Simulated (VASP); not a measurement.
VASP runs on RbBr (space group Fm-3m) share one base input (PBE GGA, plane waves, VASP's PBE PAW potentials (set 64)) and change the settings named in each case.

**INCAR**
```
ALGO = Normal
EDIFF = 1E-6
ENCUT = 300
GGA = PE
ISIF = 2
ISMEAR = -1
LASPH = .True.
LCHARG = .False.
LMAXMIX = 4
LREAL = .False.
LWAVE = .False.
NELM = 100
PREC = Accurate
SIGMA = 0.05
SYSTEM = RbBr
```

### KPOINTS
```
Automatic mesh
0
Gamma
7 7 7
0 0 0
```

### POSCAR
```
RbBr
1
    0.0000000000     3.4231180000     3.4231180000
    3.4231180000     0.0000000000     3.4231180000
    3.4231180000     3.4231180000     0.0000000000
Rb Br
1 1
Direct
  0.0000000000   0.0000000000   0.0000000000
  0.5000000000   0.5000000000   0.5000000000
```

POTCAR, in this order: Rb_sv Br (PBE.64 set). Program: vasp_std.

```json
[
 {"change": "base run", "E (eV/atom)": "-3.0478", "P (GPa)": "1.04"},
 {"change": "GGA = PS", "E (eV/atom)": "-3.1779", "P (GPa)": "-0.01"},
 {"change": "GGA_COMPAT = .FALSE., LNONCOLLINEAR = .TRUE., LSORBIT = .TRUE., MAGMOM = 0.0 0.0 0.0 0.0 0.0 0.0, program vasp_ncl", "E (eV/atom)": "-3.0734", "P (GPa)": "1.04"},
 {"change": "KPOINTS 1×1×1 Γ-centred mesh", "E (eV/atom)": "-1.6612", "P (GPa)": "10.87"}
]
```
 Energies of different potentials or functionals have different zeros.

The structure comes from a computed database's RbBr entry; how it stands against other phases isn't given here. The cell was not relaxed at this level.
